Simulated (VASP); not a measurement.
Level of theory: PBE GGA, VASP's PBE PAW potentials (set 64) (plane waves; VASP).

VASP ran on this input.

### INCAR
```
SYSTEM = Sr(AlH)2
PREC = Accurate; ENCUT = 400; LREAL = F
LASPH = T
EDIFF = 1E-6; NELM = 100; ALGO = Normal
LMAXMIX = 4
ISMEAR = 1; SIGMA = 0.1
GGA = PE
ISIF = 2
LWAVE = F; LCHARG = F
```

KPOINTS:
```
Automatic mesh
0
Gamma
6 6 5
0 0 0
```

### POSCAR
```
Sr(AlH)2
1
    4.5394800000     0.0000000000     0.0000000000
   -2.2697400000     3.9313050000     0.0000000000
    0.0000000000     0.0000000000     4.7088800000
Sr Al H
1 2 2
Direct
  0.0000000000   0.0000000000   0.0000000000
  0.3333330000   0.6666670000   0.5393300000
  0.6666670000   0.3333330000   0.4606700000
  0.3333330000   0.6666670000   0.9029900000
  0.6666670000   0.3333330000   0.0970100000
```

POTCAR, in this order: Sr_sv Al H (PBE.64 set). Program: vasp_std.

The resulting files:

OUTCAR:
```
 ion  position               nearest neighbor table
   1  0.000  0.000  0.000-   4 2.66   5 2.66   5 2.66   4 2.66   5 2.66   4 2.66   2 3.40   3 3.40
                             2 3.40   3 3.40   3 3.40   2 3.40   2 3.65   3 3.65   3 3.65   2 3.65
   2  0.333  0.667  0.539-   4 1.71   3 2.65   3 2.65   3 2.65   1 3.40   1 3.40   1 3.40   1 3.65
                             1 3.65   1 3.65
   3  0.667  0.333  0.461-   5 1.71   2 2.65   2 2.65   2 2.65   1 3.40   1 3.40   1 3.40   1 3.65
                             1 3.65   1 3.65
   4  0.333  0.667  0.903-   2 1.71   1 2.66   1 2.66   1 2.66
   5  0.667  0.333  0.097-   3 1.71   1 2.66   1 2.66   1 2.66
  LATTYP: Found a hexagonal cell.
 ALAT       =     4.5394800000
 C/A-ratio  =     1.0373170495
 Subroutine PRICEL returns:
 Original cell was already a primitive cell.
 Subroutine GETGRP returns: Found 12 space group operations
The static configuration has the point symmetry D_3d.
The dynamic configuration has the point symmetry D_3d.
 Subroutine INISYM returns: Found 12 space group operations
 Subroutine IBZKPT returns following result:
 Found     27 irreducible k-points:

 Following reciprocal coordinates:
            Coordinates               Weight
  0.000000  0.000000  0.000000      1.000000
  0.166667  0.000000  0.000000      6.000000
  0.333333 -0.000000  0.000000      6.000000
  0.500000  0.000000  0.000000      3.000000
  0.166667  0.166667  0.000000      6.000000
  0.333333  0.166667  0.000000     12.000000
  0.333333  0.333333  0.000000      2.000000
  0.000000  0.000000  0.200000      2.000000
  0.166667  0.000000  0.200000      6.000000
  0.000000  0.166667  0.200000      6.000000
  0.333333 -0.000000  0.200000      6.000000
  0.000000  0.333333  0.200000      6.000000
  0.500000  0.000000  0.200000      6.000000
  0.166667  0.166667  0.200000     12.000000
  0.333333  0.166667  0.200000     12.000000
 -0.166667  0.500000  0.200000     12.000000
  0.333333  0.333333  0.200000      4.000000
  0.000000  0.000000  0.400000      2.000000
  0.166667  0.000000  0.400000      6.000000
  0.000000  0.166667  0.400000      6.000000
  0.333333 -0.000000  0.400000      6.000000
  0.000000  0.333333  0.400000      6.000000
  0.500000  0.000000  0.400000      6.000000
  0.166667  0.166667  0.400000     12.000000
  0.333333  0.166667  0.400000     12.000000
 -0.166667  0.500000  0.400000     12.000000
  0.333333  0.333333  0.400000      4.000000
   k-points           NKPTS =     27   k-points in BZ     NKDIM =     27   number of bands    NBANDS=     13
   number of dos      NEDOS =    301   number of ions     NIONS =      5
   total plane-waves  NPLWV =  28800
   dimension x,y,z NGX =    30 NGY =   30 NGZ =   32
   dimension x,y,z NGXF=    60 NGYF=   60 NGZF=   64
   ions per type =               1   2   2
   PREC   = accura    normal or accurate (medium, high low for compatibility)
   ISTART =      0    job   : 0-new  1-cont  2-samecut
   ICHARG =      2    charge: 1-file 2-atom 10-const
   ISPIN  =      1    spin polarized calculation?
   LNONCOLLINEAR =      F non collinear calculations
   LSORBIT =      F    spin-orbit coupling
   INIWAV =      1    electr: 0-lowe 1-rand  2-diag
   ENCUT  =  400.0 eV  29.40 Ry    5.42 a.u.   7.40  7.40  7.68*2*pi/ulx,y,z
   NELM   =    100;   NELMIN=  2; NELMDL= -5     # of ELM steps
   EDIFF  = 0.1E-05   stopping-criterion for ELM
   LREAL  =      F    real-space projection
   NLSPLINE    = F    spline interpolate recip. space projectors
   LMAXMIX     =    4 max onsite mixed and CHGCAR
   VOSKOWN=      0    Vosko Wilk Nusair interpolation
   EDIFFG = 0.1E-04   stopping-criterion for IOM
   NSW    =      0    number of steps for IOM
   NBLOCK =      1;   KBLOCK =      1    inner block; outer block
   IBRION =     -1    ionic relax: 0-MD 1-quasi-New 2-CG
   NFREE  =      0    steps in history (QN), initial steepest desc. (CG)
...
```

OSZICAR:
```
       N       E                     dE             d eps       ncg     rms          rms(c)
DAV:   1     0.478366422856E+02    0.47837E+02   -0.67044E+03   702   0.968E+02
DAV:   2    -0.147184500296E+02   -0.62555E+02   -0.60664E+02   842   0.177E+02
DAV:   3    -0.179626947528E+02   -0.32442E+01   -0.32320E+01  1100   0.381E+01
DAV:   4    -0.180318627130E+02   -0.69168E-01   -0.69156E-01   960   0.530E+00
DAV:   5    -0.180331097029E+02   -0.12470E-02   -0.12470E-02  1057   0.677E-01    0.134E+01
DAV:   6    -0.175318891751E+02    0.50122E+00   -0.41833E-01   862   0.420E+00    0.775E+00
DAV:   7    -0.173886592569E+02    0.14323E+00   -0.85190E-01   892   0.578E+00    0.197E+00
DAV:   8    -0.173937091904E+02   -0.50499E-02   -0.67881E-02   951   0.160E+00    0.245E+00
DAV:   9    -0.173932311843E+02    0.47801E-03   -0.32062E-03  1077   0.335E-01    0.244E+00
DAV:  10    -0.173874562943E+02    0.57749E-02   -0.67316E-03   892   0.505E-01    0.409E+00
DAV:  11    -0.173956436644E+02   -0.81874E-02   -0.46884E-02   868   0.150E+00    0.144E+01
DAV:  12    -0.173887013778E+02    0.69423E-02   -0.21583E-02   833   0.976E-01    0.730E+00
DAV:  13    -0.173870528496E+02    0.16485E-02   -0.23130E-02   891   0.984E-01    0.131E-01
DAV:  14    -0.173871382186E+02   -0.85369E-04   -0.86227E-04   971   0.196E-01    0.155E-01
DAV:  15    -0.173871327279E+02    0.54907E-05   -0.26658E-05  1073   0.435E-02    0.600E-02
DAV:  16    -0.173871337982E+02   -0.10703E-05   -0.21462E-05   903   0.288E-02    0.288E-01
DAV:  17    -0.173871281161E+02    0.56820E-05   -0.88947E-06   865   0.228E-02    0.163E-01
DAV:  18    -0.173871248121E+02    0.33040E-05   -0.10325E-05  1056   0.204E-02    0.442E-02
DAV:  19    -0.173871245676E+02    0.24445E-06   -0.64055E-07   526   0.643E-03
   1 F= -.17387125E+02 E0= -.17387082E+02  d E =-.127059E-03
```

File OUTCAR:
```
------------------------ aborting loop because EDIFF is reached ----------------------------------------
  FORCE on cell =-STRESS in cart. coord.  units (eV):
  Direction    XX          YY          ZZ          XY          YZ          ZX
  --------------------------------------------------------------------------------------
  Total       -0.1859834     -0.1859834      0.0195336     -0.0000000      0.0000000      0.0000000
  in kB       -3.5458825     -3.5458825      0.3724204     -0.0000000      0.0000000      0.0000000
  external PRESSURE =      -2.2397815 kB  Pullay stress =       0.0000000 kB
  volume of cell :       84.04
      direct lattice vectors                 reciprocal lattice vectors
     4.539480000  0.000000000  0.000000000     0.220289549  0.127184230  0.000000000
    -2.269740000  3.931305000  0.000000000     0.000000000  0.254368460  0.000000000
     0.000000000  0.000000000  4.708880000     0.000000000  0.000000000  0.212364724
 POSITION                                       TOTAL-FORCE (eV/Angst)
 -----------------------------------------------------------------------------------
      0.00000      0.00000      0.00000        -0.000000      0.000000      0.000000
     -0.00000      2.62087      2.53964        -0.000000     -0.000000     -0.058584
      2.26974      1.31043      2.16924        -0.000000      0.000000      0.058584
     -0.00000      2.62087      4.25207        -0.000000      0.000000      0.045670
      2.26974      1.31043      0.45681         0.000000     -0.000000     -0.045670
 -----------------------------------------------------------------------------------
    total drift:                               -0.000000      0.000000      0.000000
  FREE ENERGIE OF THE ION-ELECTRON SYSTEM (eV)
  ---------------------------------------------------
  free  energy   TOTEN  =       -17.3871245676 eV

  energy  without entropy=      -17.3869975089  energy(sigma->0) =      -17.38708221
```
(Selected blocks of OUTCAR.)

The structure comes from a computed database's Al2SrH2 entry (P-3m1); how it stands against other phases isn't given here. The cell was not relaxed at this level.
